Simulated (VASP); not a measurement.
Data:

```
CELL_PARAMETERS angstrom
      0.00000     2.75840     2.75840
      2.75840     0.00000     2.75840
      2.75840     2.75840     0.00000
ATOMIC_POSITIONS crystal
  Ca 0.00000 0.00000 0.00000
  F  0.25000 0.25000 0.25000
  F  0.75000 0.75000 0.75000
```

These are PBE GGA, VASP's PBE PAW potentials (set 64) (plane waves; VASP) values and carry that method's errors. Run with 600 eV cut-off, 8×8×8 Γ-centred mesh, Gaussian smearing of 0.050 eV, potentials Ca_sv F.

Stress in GPa, positive for a compressed cell; the cube axes lie along x, y and z, and the ions stay on their sites.

| strain | σxx | σyy | σzz |
|---|---|---|---|
| none | -0.15 | -0.15 | -0.15 |
| εxx = +0.5 %, εyy = +0.5 %, εzz = +0.5 % | -1.28 | -1.28 | -1.28 |
| εyy = -1.0 % | 0.27 | 1.42 | 0.27 |

Task: Fit C11 and C12 to these rows, and predict the stress for εxx = +2.0 %, εyy = +2.0 %.

Result: Least squares on Δσ_i = −C11 ε_i − C12 (ε_j + ε_k) over all components shown gives C11 = 154 GPa and C12 = 39 GPa, and so σxx, σyy, σzz = -3.99, -3.99, -1.69 GPa. The run gave -3.70, -3.70, -1.55 GPa; the difference holds the non-linear terms and numerical noise.

Left out are shears, moved atoms, failed runs and, from the fit, strains over 2.5 %.

The compound is CaF2 in the fluorite structure.
